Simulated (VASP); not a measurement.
Method: PBEsol GGA, VASP's PBE PAW potentials (set 64) (plane waves; VASP 6.6.1).

VASP ran on this input.

File KPOINTS:
```
Automatic mesh
0
gamma
7 7 4
```

INCAR:
```
# general
SYSTEM   =  La2O3
PREC     =  Accurate
ENCUT    =  620
LREAL    =  F
LASPH    =  T

# electronic loop
EDIFF    =  1E-6
NELM     =  100
ALGO     =  Normal
LMAXMIX  =  6

# smearing
ISMEAR   =  0
SIGMA    =  0.05

# functional
GGA      =  PS

# ions
IBRION   =  2
NSW      =  40
ISIF     =  4
EDIFFG   =  -0.005

# output
LWAVE    =  F
LCHARG   =  F
```

File POSCAR:
```
La2O3
1.0
  1.9321849653  -3.3466424419   0.0000000000
  1.9321849653   3.3466424419   0.0000000000
  0.0000000000   0.0000000000   5.9803982177
La O
2 3
Cartesian
  1.9321849653   1.1155497117   1.4680065767
  1.9321849653  -1.1155497117   4.5123916410
  0.0000000000   0.0000000000   0.0000000000
  1.9321849653   1.1155497117   3.8616862126
  1.9321849653  -1.1155497117   2.1187120051
```

POTCAR, in this order: La O (PBE.64 set). Program: vasp_std.

Output of the run:

**OSZICAR**
```
       N       E                     dE             d eps       ncg     rms          rms(c)
DAV:   1     0.492191620918E+03    0.49219E+03   -0.17771E+04  1376   0.297E+03
DAV:   2     0.104354910087E+03   -0.38784E+03   -0.38205E+03  1944   0.430E+02
DAV:   3    -0.274979297974E+02   -0.13185E+03   -0.13013E+03  2504   0.240E+02
DAV:   4    -0.475747263256E+02   -0.20077E+02   -0.20066E+02  2368   0.100E+02
DAV:   5    -0.487207566713E+02   -0.11460E+01   -0.11455E+01  2480   0.278E+01    0.143E+01
DAV:   6    -0.438154246936E+02    0.49053E+01   -0.43007E+01  2104   0.418E+01    0.759E+00
DAV:   7    -0.437353835027E+02    0.80041E-01   -0.44383E+00  2520   0.228E+01    0.367E+00
DAV:   8    -0.436889967546E+02    0.46387E-01   -0.47985E-01  2408   0.634E+00    0.124E+00
DAV:   9    -0.436804035572E+02    0.85932E-02   -0.68501E-02  2472   0.232E+00    0.369E-01
DAV:  10    -0.436814967892E+02   -0.10932E-02   -0.25990E-02  2160   0.122E+00    0.164E-01
DAV:  11    -0.436821533726E+02   -0.65658E-03   -0.70038E-03  2600   0.722E-01    0.120E-01
DAV:  12    -0.436822035217E+02   -0.50149E-04   -0.15045E-03  2432   0.294E-01    0.498E-02
DAV:  13    -0.436822261512E+02   -0.22629E-04   -0.64504E-04  2448   0.186E-01    0.218E-02
DAV:  14    -0.436822331765E+02   -0.70253E-05   -0.59605E-05  2680   0.772E-02    0.124E-02
DAV:  15    -0.436822361010E+02   -0.29246E-05   -0.10570E-05  2544   0.231E-02    0.912E-03
DAV:  16    -0.436822373107E+02   -0.12097E-05   -0.21188E-05  2400   0.347E-02    0.258E-03
DAV:  17    -0.436822375159E+02   -0.20512E-06   -0.10099E-06  1384   0.118E-02
   1 F= -.43682238E+02 E0= -.43682238E+02  d E =-.436822E+02
       N       E                     dE             d eps       ncg     rms          rms(c)
DAV:   1    -0.436860282097E+02   -0.37909E-02   -0.98944E-01  2232   0.117E+01    0.395E-01
DAV:   2    -0.436880376727E+02   -0.20095E-02   -0.57366E-02  2224   0.183E+00    0.250E-01
DAV:   3    -0.436870092301E+02    0.10284E-02   -0.53191E-03  2632   0.774E-01    0.125E-01
DAV:   4    -0.436867585236E+02    0.25071E-03   -0.12852E-03  2640   0.369E-01    0.539E-02
DAV:   5    -0.436867362336E+02    0.22290E-04   -0.54087E-04  2600   0.165E-01    0.216E-02
DAV:   6    -0.436867338427E+02    0.23910E-05   -0.66142E-05  2232   0.699E-02    0.106E-02
DAV:   7    -0.436867358997E+02   -0.20571E-05   -0.16906E-05  2304   0.329E-02    0.630E-03
DAV:   8    -0.436867352850E+02    0.61477E-06   -0.30256E-06  1280   0.158E-02
   2 F= -.43686735E+02 E0= -.43686735E+02  d E =-.449777E-02
       N       E                     dE             d eps       ncg     rms          rms(c)
DAV:   1    -0.436867794208E+02   -0.43521E-04   -0.13579E-02  2264   0.140E+00    0.462E-02
DAV:   2    -0.436868048075E+02   -0.25387E-04   -0.76995E-04  2232   0.212E-01    0.293E-02
DAV:   3    -0.436867907647E+02    0.14043E-04   -0.77936E-05  2624   0.907E-02    0.146E-02
DAV:   4    -0.436867873817E+02    0.33830E-05   -0.16254E-05  2600   0.418E-02    0.639E-03
DAV:   5    -0.436867870717E+02    0.30994E-06   -0.62447E-06  1648   0.193E-02
   3 F= -.43686787E+02 E0= -.43686787E+02  d E =-.454956E-02
       N       E                     dE             d eps       ncg     rms          rms(c)
DAV:   1    -0.436885680270E+02   -0.17806E-02   -0.29619E-01  1840   0.858E+00    0.274E-01
DAV:   2    -0.436887536961E+02   -0.18567E-03   -0.20860E-02  2416   0.175E+00    0.166E-01
DAV:   3    -0.436879635377E+02    0.79016E-03   -0.24137E-03  2656   0.589E-01    0.293E-02
DAV:   4    -0.436879689102E+02   -0.53724E-05   -0.11464E-04  2096   0.881E-02    0.187E-02
DAV:   5    -0.436879687141E+02    0.19610E-06   -0.10066E-05  2256   0.347E-02    0.806E-03
DAV:   6    -0.436879687979E+02   -0.83866E-07   -0.19851E-06  1416   0.169E-02
   4 F= -.43687969E+02 E0= -.43687969E+02  d E =-.118173E-02
       N       E                     dE             d eps       ncg     rms          rms(c)
DAV:   1    -0.436893689412E+02   -0.14002E-02   -0.43815E-01  1832   0.104E+01    0.334E-01
DAV:   2    -0.436896378585E+02   -0.26892E-03   -0.30909E-02  2408   0.213E+00    0.202E-01
DAV:   3    -0.436884639462E+02    0.11739E-02   -0.35933E-03  2672   0.719E-01    0.355E-02
DAV:   4    -0.436884721297E+02   -0.81835E-05   -0.16724E-04  2064   0.106E-01    0.227E-02
DAV:   5    -0.436884719045E+02    0.22527E-06   -0.16012E-05  2480   0.422E-02    0.933E-03
DAV:   6    -0.436884719373E+02   -0.32837E-07   -0.22297E-06  1392   0.180E-02
   5 F= -.43688472E+02 E0= -.43688472E+02  d E =-.168487E-02
       N       E                     dE             d eps       ncg     rms          rms(c)
DAV:   1    -0.436879317625E+02    0.54014E-03   -0.17918E-01  1568   0.295E+00    0.651E-02
DAV:   2    -0.436887980066E+02   -0.86624E-03   -0.88821E-03  2080   0.108E+00    0.414E-02
DAV:   3    -0.436887869606E+02    0.11046E-04   -0.28803E-04  2496   0.175E-01    0.305E-02
DAV:   4    -0.436887570379E+02    0.29923E-04   -0.20073E-04  1936   0.118E-01    0.970E-03
DAV:   5    -0.436887588671E+02   -0.18292E-05   -0.42720E-05  2296   0.688E-02    0.592E-03
DAV:   6    -0.436887593439E+02   -0.47677E-06   -0.11598E-05  2112   0.251E-02    0.449E-03
DAV:   7    -0.436887588948E+02    0.44911E-06   -0.34195E-06  1272   0.185E-02
   6 F= -.43688759E+02 E0= -.43688759E+02  d E =-.286957E-03
       N       E                     dE             d eps       ncg     rms          rms(c)
DAV:   1    -0.436885892119E+02    0.17013E-03   -0.45864E-02  1584   0.149E+00    0.332E-02
DAV:   2    -0.436888109191E+02   -0.22171E-03   -0.22838E-03  2112   0.547E-01    0.212E-02
DAV:   3    -0.436888075532E+02    0.33660E-05   -0.71926E-05  2496   0.864E-02    0.157E-02
DAV:   4    -0.436887999953E+02    0.75579E-05   -0.61139E-05  1952   0.648E-02    0.569E-03
DAV:   5    -0.436888001706E+02   -0.17524E-06   -0.12399E-05  2216   0.371E-02    0.365E-03
DAV:   6    -0.436888003795E+02   -0.20894E-06   -0.54121E-06  1608   0.168E-02
   7 F= -.43688800E+02 E0= -.43688800E+02  d E =-.328442E-03
```

File OUTCAR:
```
------------------------ aborting loop because EDIFF is reached ----------------------------------------
  FORCE on cell =-STRESS in cart. coord.  units (eV):
  Direction    XX          YY          ZZ          XY          YZ          ZX
  --------------------------------------------------------------------------------------
  Total        1.7151820      1.7151819      1.7204969     -0.0000000      0.0000000     -0.0000000
  in kB       35.5306124     35.5306101     35.6407117     -0.0000000      0.0000000     -0.0000000
  external PRESSURE =      35.5673114 kB  Pullay stress =       0.0000000 kB
  volume of cell :       77.34
      direct lattice vectors                 reciprocal lattice vectors
     1.942724256 -3.364897006 -0.000000000     0.257370545 -0.148592958  0.000000000
     1.942724256  3.364897006  0.000000000     0.257370545  0.148592958 -0.000000000
     0.000000000  0.000000000  5.915686873     0.000000000 -0.000000000  0.169042078
 POSITION                                       TOTAL-FORCE (eV/Angst)
 -----------------------------------------------------------------------------------
      1.94272      1.12163      1.43657        -0.000000      0.000000      0.003739
      1.94272     -1.12163      4.47911         0.000000     -0.000000     -0.003739
      0.00000      0.00000      5.91569         0.000000     -0.000000      0.000000
      1.94272      1.12163      3.83153        -0.000000     -0.000000      0.001675
      1.94272     -1.12163      2.08416         0.000000      0.000000     -0.001675
 -----------------------------------------------------------------------------------
    total drift:                                0.000000     -0.000000      0.000000
  FREE ENERGIE OF THE ION-ELECTRON SYSTEM (eV)
  ---------------------------------------------------
  free  energy   TOTEN  =       -43.6888003795 eV

  energy  without entropy=      -43.6888003795  energy(sigma->0) =      -43.68880038

 reached required accuracy - stopping structural energy minimisation
```
(Selected blocks of OUTCAR.)

File CONTCAR:
```
La2O3
   1.00000000000000
     1.9427242558469466   -3.3648970057049383   -0.0000000000000000
     1.9427242558469466    3.3648970057049383    0.0000000000000000
     0.0000000000000000    0.0000000000000000    5.9156868731443240
  La              O
     2     3
Direct
     0.3333330000000032    0.6666669999999968    0.2428411545939898
     0.6666669999999968    0.3333330000000032    0.7571588454060103
     0.0000000000000000    0.0000000000000000    1.0000000000000000
     0.3333330000000032    0.6666669999999968    0.6476891946744459
     0.6666669999999968    0.3333330000000032    0.3523108053255541
```

The compound is La2O3 in the a-type structure. This cell is one point of a volume scan, at 0.97 of the reference volume. Symmetry was kept, so distortions that lower it aren't found.
